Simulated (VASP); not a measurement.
# Zr2SiC with PBE + D4: from relaxation to properties, part 2 of 5

Wanted: the relaxed cell of Zr2SiC and its properties. The cell is invented: it takes the structure of COD entry 1539492, ZrC (space group 225 there), with some of its atoms replaced by other elements, volume scaled by an estimate. It may not be a known or stable phase.

VASP 6.6.1; PBE with D4; plane waves and PAW (Zr_sv, Si, C); invented cell.

Still holding for the runs below: The k-mesh is coarse for a metal.

So far. Step 2 (Rough relaxation of the start cell): It ends with a largest force of 0.006 eV/Å and a pressure of 0.05 GPa.

**3. Relaxing cell and atoms (PBE + D4)**

Properties are meant for the cell that this level of theory prefers, so cell and atoms are relaxed first (ISIF = 3) until forces and stress are small; EDIFFG sets the threshold.

The input, INCAR:

```
SYSTEM = Zr2SiC
PREC = Accurate
ENCUT = 520
EDIFF = 1E-06
NELM = 100
ISMEAR = -1
SIGMA = 0.05
LREAL = .FALSE.
ALGO = Normal
GGA = PE
IVDW = 13
NBANDS = 22
LORBIT = 11
LWAVE = .FALSE.
LCHARG = .FALSE.
KPAR = 2
IBRION = 2
NSW = 60
ISIF = 3
EDIFFG = -0.01
```

The input, POSCAR:

```
Zr2SiC
1.0
    1.6563630812      0.9563016060      6.6964640767
   -1.6563630812      0.9563016060      6.6964640767
    0.0000000000     -1.9126032120      6.6964640767
Zr Si C
2 1 1
Direct
    0.7305887712      0.7305887712      0.7305887712
    0.2694112288      0.2694112288      0.2694112288
    0.5000000000      0.5000000000      0.5000000000
    0.0000000000      0.0000000000      0.0000000000
```

The input, KPOINTS:

```
Automatic mesh
0
Gamma
7 7 7
0 0 0
```

Potentials, in the order of the species: Zr_sv, Si and C (PBE family, release 64).

Launch:

```sh
> mpirun -np 2 vasp_std
```

The log of the run:

```text
[... set-up lines as in an earlier step ...]
 entering main loop
       N       E                     dE             d eps       ncg     rms          rms(c)
DAV:   1     0.253554611502E+03    0.25355E+03   -0.16656E+04  1936   0.142E+03
DAV:   2    -0.168956088784E+02   -0.27045E+03   -0.25857E+03  2182   0.382E+02
DAV:   3    -0.383989084266E+02   -0.21503E+02   -0.21161E+02  3386   0.859E+01
DAV:   4    -0.394774554590E+02   -0.10785E+01   -0.10767E+01  2528   0.186E+01
DAV:   5    -0.395237528639E+02   -0.46297E-01   -0.46291E-01  2954   0.312E+00    0.266E+01
DAV:   6    -0.347022614040E+02    0.48215E+01   -0.27098E+01  2194   0.260E+01    0.101E+01
DAV:   7    -0.346105988226E+02    0.91663E-01   -0.18953E+00  2768   0.830E+00    0.533E+00
DAV:   8    -0.345956531335E+02    0.14946E-01   -0.27375E-01  2410   0.290E+00    0.999E-01
DAV:   9    -0.345940259175E+02    0.16272E-02   -0.29137E-02  2756   0.918E-01    0.396E-01
DAV:  10    -0.345945305341E+02   -0.50462E-03   -0.34771E-03  2352   0.543E-01    0.630E-02
DAV:  11    -0.345945196962E+02    0.10838E-04   -0.28818E-04  2708   0.119E-01    0.320E-02
DAV:  12    -0.345945197129E+02   -0.16688E-07   -0.19939E-05  2670   0.381E-02    0.101E-02
DAV:  13    -0.345945194676E+02    0.24523E-06   -0.64278E-06  2298   0.168E-02
   1 F= -.35693263E+02 E0= -.35688507E+02  d E =-.356933E+02
 curvature:   0.00 expect dE= 0.000E+00 dE for cont linesearch  0.000E+00
 trial: gam= 0.00000 g(F)=  0.142E-03 g(S)=  0.968E-03 ort = 0.000E+00 (trialstep = 0.100E+01)
 search vector abs. value=  0.111E-02
 bond charge predicted
       N       E                     dE             d eps       ncg     rms          rms(c)
DAV:   1    -0.346011292084E+02   -0.66095E-02   -0.17799E-01  1948   0.367E+00    0.558E-01
DAV:   2    -0.345991311748E+02    0.19980E-02   -0.86574E-03  2316   0.787E-01    0.205E-01
DAV:   3    -0.345984965432E+02    0.63463E-03   -0.24048E-03  2864   0.367E-01    0.850E-02
DAV:   4    -0.345985168802E+02   -0.20337E-04   -0.26030E-04  2798   0.875E-02    0.356E-02
DAV:   5    -0.345985272444E+02   -0.10364E-04   -0.65004E-05  3374   0.480E-02    0.264E-02
DAV:   6    -0.345985299292E+02   -0.26849E-05   -0.10015E-05  2798   0.208E-02    0.577E-03
DAV:   7    -0.345985291962E+02    0.73305E-06   -0.16272E-06  1670   0.954E-03
   2 F= -.35693748E+02 E0= -.35688939E+02  d E =-.484828E-03
[...]
3 F= -.35693753E+02 E0= -.35688950E+02  d E =-.490328E-03
[...]
4 F= -.35693897E+02 E0= -.35689069E+02  d E =-.144317E-03
[...]
5 F= -.35693948E+02 E0= -.35689128E+02  d E =-.194456E-03
[...]
6 F= -.35693947E+02 E0= -.35689128E+02  d E =-.193546E-03
 curvature:  -0.50 expect dE=-0.984E-05 dE for cont linesearch -0.107E-09
 trial: gam= 0.01823 g(F)=  0.158E-04 g(S)=  0.409E-05 ort =-0.450E-06 (trialstep = 0.905E+00)
 search vector abs. value=  0.201E-04
 bond charge predicted
       N       E                     dE             d eps       ncg     rms          rms(c)
DAV:   1    -0.345964978057E+02    0.21785E-03   -0.32256E-03  1960   0.506E-01    0.321E-02
DAV:   2    -0.345964926067E+02    0.51990E-05   -0.98238E-05  2398   0.842E-02    0.131E-02
DAV:   3    -0.345964889669E+02    0.36398E-05   -0.14329E-05  2818   0.262E-02    0.733E-03
DAV:   4    -0.345964894995E+02   -0.53264E-06   -0.11137E-06  1720   0.667E-03
   7 F= -.35693955E+02 E0= -.35689125E+02  d E =-.829822E-05
 trial-energy change:   -0.000008  1 .order   -0.000011   -0.000018   -0.000004
 step:   1.1933(harm=  1.1933)  dis= 0.00076  next Energy=   -35.693959 (dE=-0.118E-04)
 reached required accuracy - stopping structural energy minimisation
```

Wall time 5.8 min (2 MPI ranks of Intel Xeon 6975P-C (Granite Rapids), shared host); peak memory 0.89 GiB; 12 min of CPU time.

Parts of OUTCAR (step 3):

```text
  LATTYP: Found a trigonal (rhomboedric) cell.
 ALAT       =     6.9642431426
 COS(alpha) =     0.8868659774

The static configuration has the point symmetry D_3d.

 Found     44 irreducible k-points:

   k-points           NKPTS =     44   k-points in BZ     NKDIM =     44   number of bands    NBANDS=     22

   dimension x,y,z NGX =    54 NGY =   54 NGZ =   54
   dimension x,y,z NGXF=   108 NGYF=  108 NGZF=  108

   ENCUT  =  520.0 eV  38.22 Ry    6.18 a.u.  12.95 12.95 12.95*2*pi/ulx,y,z

   NELECT =      32.0000    total number of electrons

 E-fermi :   9.6340

 k-point     1 :       0.0000    0.0000    0.0000
  band No.  band energies     occupation
    ...
     11       4.0015      2.00000
     12       6.8096      2.00000
     13       6.8096      2.00000
     14       8.4230      2.00000
     15       9.3217      1.99613
     16      10.3156      0.00000
     17      10.3156      0.00000
     18      11.5472      0.00000
     19      11.5472      0.00000
     20      12.7531      0.00000
    ...

 k-point     2 :       0.1429   -0.0000   -0.0000
  band No.  band energies     occupation
    ...
     12       6.4840      2.00000
     13       6.9211      2.00000
     14       8.0322      2.00000
     15       9.3201      1.99625
     16       9.4907      1.89227
     17      10.3852      0.00000
     18      10.6215      0.00000
     19      11.3414      0.00000
     20      12.5313      0.00000
     21      12.7070      0.00000
    ...

  DFT-D4 for vdW energy calculation

  Edisp (eV):   -1.09747

  Total      -0.01175    -0.01175    -0.01663     0.00000     0.00000    -0.00000
  in kB      -0.29544    -0.29544    -0.41815     0.00000     0.00000    -0.00000
  external pressure =       -0.34 kB  Pullay stress =        0.00 kB

  energy-cutoff  :      520.00
  volume of cell :       63.72
      direct lattice vectors                 reciprocal lattice vectors
     1.659916475  0.958353159  6.675825959     0.301219976  0.173909446  0.049931400
    -1.659916475  0.958353159  6.675825959    -0.301219976  0.173909446  0.049931400
    -0.000000000 -1.916706317  6.675825959     0.000000000 -0.347818892  0.049931400

 POSITION                                       TOTAL-FORCE (eV/Angst)
 -----------------------------------------------------------------------------------
     -0.00000      0.00000     14.63483        -0.000000     -0.000000      0.001503
     -0.00000      0.00000      5.39265         0.000000      0.000000     -0.001503
     -0.00000      0.00000     10.01374         0.000000     -0.000000      0.000000
      0.00000     -0.00000      0.00000        -0.000000     -0.000000     -0.000000
 -----------------------------------------------------------------------------------
    total drift:                               -0.000000      0.000000     -0.000000

  FREE ENERGIE OF THE ION-ELECTRON SYSTEM (eV)
  ---------------------------------------------------
  free  energy   TOTEN  =       -35.6939549708 eV

  energy  without entropy=      -35.6842949944  energy(sigma->0) =      -35.68912498

 total charge
# of ion       s       p       d       tot
------------------------------------------
    1        2.177   6.015   1.689   9.881
    2        2.177   6.015   1.689   9.881
    3        0.804   0.855   0.000   1.659
    4        0.885   1.497   0.000   2.382
--------------------------------------------------
tot          6.043  14.383   3.378  23.803

[... 2 parts as in an earlier step ...]

[... 7 further parts left out ...]
```

Step by step:

```csv
step,energy less that of the first step (eV),largest force (eV/Å),pressure (GPa),volume (Å³)
1,0.0000,0.0383,0.22,63.64
2,-0.0005,0.0006,-0.32,63.84
3,-0.0005,0.0032,-0.29,63.82
4,-0.0006,0.0184,0.11,63.68
5,-0.0007,0.0133,0.01,63.73
6,-0.0007,0.0128,-0.01,63.73
7,-0.0007,0.0015,-0.03,63.72
```

```csv
"conventional cell, symmetrised",before,after,change
a (Å),3.313,3.320,+0.2 %
b (Å),3.313,3.320,+0.2 %
c (Å),20.089,20.027,-0.3 %
volume (Å³/atom),15.91,15.93,+0.1 %
```

The relaxed structure:

```xyz
4
Lattice="1.6599 0.9584 6.6758 -1.6599 0.9584 6.6758 0.0000 -1.9167 6.6758" Properties=species:S:1:pos:R:3 pbc="T T T"
Zr    0.0000    0.0000   14.6348
Zr    0.0000    0.0000    5.3926
Si    0.0000    0.0000   10.0137
C     0.0000    0.0000    0.0000
```

This step gave:

* irreducible k-points: 44
* energy at zero smearing: -35.69 eV
* Fermi energy: 9.634 eV
* pressure: -0.03363 GPa
* SCF cycles over all ionic steps: 43

It ends with a largest force of 0.002 eV/Å and a pressure of -0.03 GPa.

**4. Density, ELF and potential (PBE + D4)**

A single point on the relaxed cell gives a clean self-consistent state, with density, ELF and potential written out.

Edit INCAR of step 3 so:

```diff
@@ -14,7 +14,5 @@
 LWAVE = .FALSE.
-LCHARG = .FALSE.
-KPAR = 2
-IBRION = 2
-NSW = 60
-ISIF = 3
-EDIFFG = -0.01
+LCHARG = .TRUE.
+ISIF = 2
+LELF = .TRUE.
+LVHAR = .TRUE.
```

The input, POSCAR:

```
Zr2SiC
1.0
    1.6599164752      0.9583531585      6.6758259587
   -1.6599164752      0.9583531585      6.6758259587
    0.0000000000     -1.9167063171      6.6758259587
Zr Si C
2 1 1
Direct
    0.7307375826      0.7307375826      0.7307375826
    0.2692624174      0.2692624174      0.2692624174
    0.5000000000      0.5000000000      0.5000000000
    0.0000000000      0.0000000000      0.0000000000
```

KPOINTS is that of step 3.

Launch:

```sh
> mpirun -np 2 vasp_std
```

The log of the run:

```text
[banner, memory and clock lines left out]
running    2 mpi-ranks, on    1 nodes
 distrk:  each k-point on    2 cores,    1 groups
 distr:  one band on    1 cores,    2 groups

 POSCAR found type information on POSCAR ZrSiC
 POSCAR found :  3 types and       4 ions
 LDA part: xc-table for (Slater+PW92), standard interpolation
 POSCAR, INCAR and KPOINTS ok, starting setup
 FFT: planning ... GRIDC
 FFT: planning ... GRID_SOFT
 FFT: planning ... GRID
 WAVECAR not read
 entering main loop
       N       E                     dE             d eps       ncg     rms          rms(c)
DAV:   1     0.253998581418E+03    0.25400E+03   -0.16733E+04  1936   0.143E+03
DAV:   2    -0.167951641993E+02   -0.27079E+03   -0.25910E+03  2210   0.384E+02
DAV:   3    -0.383761331356E+02   -0.21581E+02   -0.21255E+02  3410   0.849E+01
DAV:   4    -0.394658550990E+02   -0.10897E+01   -0.10875E+01  2510   0.184E+01
DAV:   5    -0.395107548296E+02   -0.44900E-01   -0.44895E-01  2978   0.310E+00    0.265E+01
DAV:   6    -0.347021269097E+02    0.48086E+01   -0.27015E+01  2200   0.259E+01    0.101E+01
DAV:   7    -0.346122879956E+02    0.89839E-01   -0.19242E+00  2762   0.829E+00    0.531E+00
DAV:   8    -0.345976028735E+02    0.14685E-01   -0.27966E-01  2428   0.293E+00    0.101E+00
DAV:   9    -0.345960294998E+02    0.15734E-02   -0.29387E-02  2768   0.923E-01    0.399E-01
DAV:  10    -0.345965393665E+02   -0.50987E-03   -0.35123E-03  2342   0.545E-01    0.616E-02
DAV:  11    -0.345965295339E+02    0.98326E-05   -0.28418E-04  2732   0.120E-01    0.318E-02
DAV:  12    -0.345965297016E+02   -0.16770E-06   -0.19606E-05  2658   0.382E-02    0.997E-03
DAV:  13    -0.345965294856E+02    0.21609E-06   -0.63710E-06  2388   0.171E-02
   1 F= -.35693995E+02 E0= -.35689165E+02  d E =-.965965E-02
```

It took 1.9 min on 2 MPI ranks; peak memory 0.58 GiB; 3.8 min of CPU time.

OUTCAR, selected parts (step 4):

```text
  LATTYP: Found a trigonal (rhomboedric) cell.
 ALAT       =     6.9455320683
 COS(alpha) =     0.8857670414

The static configuration has the point symmetry D_3d.

 Found     44 irreducible k-points:

   ENCUT  =  520.0 eV  38.22 Ry    6.18 a.u.  12.91 12.91 12.91*2*pi/ulx,y,z

   NELECT =      32.0000    total number of electrons

 E-fermi :   9.6339

 k-point     1 :       0.0000    0.0000    0.0000
  band No.  band energies     occupation
    ...
     11       4.0013      2.00000
     12       6.8095      2.00000
     13       6.8095      2.00000
     14       8.4229      2.00000
     15       9.3215      1.99614
     16      10.3154      0.00000
     17      10.3154      0.00000
     18      11.5469      0.00000
     19      11.5469      0.00000
     20      12.7530      0.00000
    ...

 k-point     2 :       0.1429    0.0000   -0.0000
  band No.  band energies     occupation
    ...
     12       6.4838      2.00000
     13       6.9209      2.00000
     14       8.0321      2.00000
     15       9.3199      1.99626
     16       9.4906      1.89233
     17      10.3851      0.00000
     18      10.6214      0.00000
     19      11.3412      0.00000
     20      12.5311      0.00000
     21      12.7068      0.00000
    ...

  DFT-D4 for vdW energy calculation

  Edisp (eV):   -1.09747

  Total      -0.00319    -0.00319    -0.00993     0.00000     0.00000     0.00000
  in kB      -0.08015    -0.08015    -0.24974     0.00000     0.00000     0.00000
  external pressure =       -0.14 kB  Pullay stress =        0.00 kB

  energy-cutoff  :      520.00
  volume of cell :       63.72
      direct lattice vectors                 reciprocal lattice vectors
     1.659916475  0.958353159  6.675825959     0.301219976  0.173909446  0.049931400
    -1.659916475  0.958353159  6.675825959    -0.301219976  0.173909446  0.049931400
     0.000000000 -1.916706317  6.675825959     0.000000000 -0.347818892  0.049931400

 POSITION                                       TOTAL-FORCE (eV/Angst)
 -----------------------------------------------------------------------------------
      0.00000     -0.00000     14.63483        -0.000000     -0.000000      0.001479
      0.00000     -0.00000      5.39265        -0.000000      0.000000     -0.001479
      0.00000     -0.00000     10.01374        -0.000000      0.000000     -0.000000
      0.00000      0.00000      0.00000         0.000000      0.000000      0.000000
 -----------------------------------------------------------------------------------
    total drift:                               -0.000000      0.000000     -0.000000

  FREE ENERGIE OF THE ION-ELECTRON SYSTEM (eV)
  ---------------------------------------------------
  free  energy   TOTEN  =       -35.6939949569 eV

  energy  without entropy=      -35.6843353029  energy(sigma->0) =      -35.68916513

[... 4 parts as in an earlier step ...]

[... 7 further parts left out ...]
```

This step gave:

- SCF cycles: 13
- pressure: -0.01367 GPa

Valence electrons inside each PAW sphere by angular momentum. Sphere charges, by row:

```csv
atom,s (e),p (e),d (e),tot (e)
Zr1,2.177,6.015,1.689,9.881
Zr2,2.177,6.015,1.689,9.881
Si3,0.804,0.855,0,1.659
C4,0.885,1.497,0,2.382
```

Electrostatic potential energy in the ac plane of the cell as run, not the conventional one, at fractional y = 0.000, with atoms of C within 0.2 Å of it. With pseudopotentials it is smooth inside the atoms' cores, unlike the true potential.

Ten even steps from '_' (-39 eV) to '@' (3 eV), each cell a mean:
```
--::--%%@@%%%%@@@@@@@@@@@@@@@@@@@@%%--
==____++%%%%%%%%%%@@@@@@@@@@@@@@@@@@%%
@@++..::##%%%%####%%@@@@@@@@@@@@@@@@@@
@@%%##**##%%%%**==++##%%@@@@@@@@@@@@@@
@@%%%%%%%%%%%%##==::--**%%@@@@@@@@@@@@
@@%%%%%%%%%%@@%%**::__::**%%@@@@@@@@@@
@@%%%%****%%@@@@%%++..__::**%%@@@@@@@@
@@@@%%**====##%%@@%%++..__::**%%@@@@@@
@@@@@@##==::::**%%@@%%++::..--##%%@@@@
@@@@@@%%##--__..++%%@@%%**----++%%@@@@
@@@@@@@@%%**::__..++%%@@%%##++++##%%@@
@@@@@@@@@@%%**::__..++%%@@@@%%####%%@@
@@@@@@@@@@@@%%**--..--**%%@@%%%%%%%%%%
@@@@@@@@@@@@@@%%##==--++%%%%%%##%%%%@@
@@@@@@@@@@@@@@@@@@%%**++##%%%%++--**%%
%%@@@@@@@@@@@@@@@@@@%%%%##%%%%**____==
--%%@@@@@@@@@@@@@@@@@@@@%%%%%%%%==__..
==--%%@@@@@@@@@@@@@@@@@@@@@@@@@@%%----
```
Columns run along a (6.9 Å; values clipped at the 3rd and 97th percentile), rows up along c (6.9 Å). Atoms in or near the plane, at fractional coordinates: C at (0.00, 0.00).

Valence density in the ac plane of the cell as run, not the conventional one, at fractional y = 0.000, with atoms of C within 0.2 Å of it. It is the smooth field of the valence electrons, not physical close to the nuclei.

Values in e/Å³, 10 rows by 16 columns, each cell a mean:
```
1.4 1.6 1.1 0.5 0.2 0.2 0.2 0.1 0.2 0.1 0.1 0.1 0.1 0.2 0.3 0.9
0.5 1.0 1.2 0.9 0.5 0.3 0.4 0.3 0.2 0.2 0.2 0.1 0.1 0.1 0.1 0.2
0.2 0.3 0.5 0.6 0.6 0.4 0.4 0.7 0.8 0.5 0.2 0.2 0.2 0.1 0.1 0.1
0.1 0.2 0.3 0.4 0.4 0.3 0.3 0.4 0.9 1.4 0.9 0.4 0.2 0.2 0.1 0.1
0.1 0.2 0.2 0.5 0.8 0.7 0.3 0.2 0.3 0.6 1.2 1.0 0.5 0.2 0.2 0.2
0.1 0.2 0.2 0.2 0.6 1.2 1.2 0.6 0.3 0.2 0.4 0.6 0.6 0.4 0.2 0.1
0.1 0.1 0.1 0.2 0.2 0.4 1.0 1.2 0.8 0.4 0.3 0.4 0.4 0.4 0.2 0.1
0.1 0.1 0.1 0.1 0.2 0.2 0.2 0.5 0.7 0.6 0.4 0.5 0.7 0.7 0.5 0.3
0.5 0.2 0.1 0.1 0.1 0.1 0.2 0.2 0.2 0.3 0.3 0.3 0.6 1.2 1.4 1.0
1.4 0.8 0.3 0.2 0.1 0.1 0.1 0.2 0.1 0.1 0.1 0.2 0.2 0.5 1.2 1.5
```
Columns run along a (6.9 Å), rows up along c (6.9 Å). Atoms in or near the plane, at fractional coordinates: C at (0.00, 0.00).

ELF in the ac plane of the cell as run, not the conventional one, at fractional y = 0.000, with atoms of C within 0.2 Å of it. It is the smooth field of the valence electrons, not physical close to the nuclei.

Ten even steps from '0' (0.10) to '9' (0.79), each cell a mean:
```
1288300023432112598
9469710001343221369
8989940100134432125
3689982132113443211
0136995135411344321
0001366215762134431
1001113312686213443
3101331110268611344
4310365101025741134
4431157620111442012
2443116862122122001
1344312686215521000
0134431156413885200
1123443113421699852
4212344310111389997
9631234431000159869
8962112343200027942
0895101234320014881
```
Columns run along a (6.9 Å), rows up along c (6.9 Å). Atoms in or near the plane, at fractional coordinates: C at (0.00, 0.00).

In this run the pressure is -0.01 GPa, small enough to go on.

(Continued in part 3 of 5.)

[Lines on the potential files, build, host, timing and source positions are cut from VASP's logs without a mark.]

[Logs are printed without paths, hosts, clocks, repeated set-up lines and the standing remarks that a program may print on its own settings, such as how far it seeks lower states.]

[Hosts, paths, dates, database ids (printed as entryN), source tags and the programs' standing remarks are cut or masked in the printed files.]

[A measured line is paired with the nearest computed mode of its activity, which favours agreement.]

[In band tables of VASP the shares of atoms and orbitals are scaled to a sum of 1 inside the atoms' spheres.]
